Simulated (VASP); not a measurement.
VASP runs on TaCr (space group R-3m) share one base input (PBE GGA, plane waves, VASP's PBE PAW potentials (set 64)) and change the settings named in each case.

**INCAR**
```
SYSTEM = TaCr
PREC = Accurate
ENCUT = 300
EDIFF = 1E-6
NELM = 100
ALGO = Normal
LREAL = .FALSE.
LASPH = .TRUE.
ISMEAR = -1
SIGMA = 0.136
GGA = PE
LMAXMIX = 6
LWAVE = .FALSE.
LCHARG = .FALSE.
ISIF = 2
ISPIN = 2
MAGMOM = 3.0 0.0
LORBIT = 11
```

File POSCAR:
```
TaCr
1
    1.4485950000     0.8363470000     4.6283510000
   -1.4485950000     0.8363470000     4.6283510000
    0.0000000000    -1.6726940000     4.6283510000
Cr Ta
1 1
Direct
  0.0000000000   0.0000000000   0.0000000000
  0.5000000000   0.5000000000   0.5000000000
```

**KPOINTS**
```
K-points
0
G
7 7 7
0 0 0
```

POTCAR, in this order: Cr_pv Ta_pv (PBE.64 set). Program: vasp_std.

```csv
change,E(σ→0) (eV/atom),pressure (GPa),−TS (eV)
base run,-10.1243,-6.66,-0.1939
GGA = PS,-10.7549,-13.17,-0.1984
"GGA_COMPAT = .FALSE., ISPIN removed, LNONCOLLINEAR = .TRUE., LSORBIT = .TRUE., MAGMOM = 0.0 0.0 3.0 0.0 0.0 0.0, program vasp_ncl",-10.4921,-6.84,-0.1939
KPOINTS 6×6×6 Γ-centred mesh,-10.1317,-8.81,-0.1855
```
 Energies of different potentials or functionals have different zeros.  Unless said otherwise, spin-orbit coupling is left out, though it shifts the bands of the heavy elements here. At 300 eV the pressure can carry a Pulay error.

Left out are runs that ran out of time, are held back, or changed the cell or the kind of run, fixed moments of cells without a moment, rows past the twelfth, gaps on odd meshes, pressures of charged cells and columns that move by less than the noise.

The structure was generated: TaCr was put into an ordered model structure, which need not be its known phase. The cell was not relaxed at this level.
